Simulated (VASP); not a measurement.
Level of theory: r2SCAN meta-GGA, VASP's PBE PAW potentials (set 64) (plane waves; VASP).

Gaps are without spin-orbit coupling.

The volume per atom comes out as 16.22 Å^3/atom and the band gap (over mesh and band path) is 7.57 eV. The smallest direct gap (over mesh and band path) comes out as 7.68 eV.

**Question.** Which relaxed crystal gives these values?
A) GeO2, P4_2/mnm (136)
B) LiBr, Fm-3m (225)
C) SrF2, Fm-3m (225)
D) BaF2, Fm-3m (225)

**Answer.** C, SrF2, Fm-3m (225)
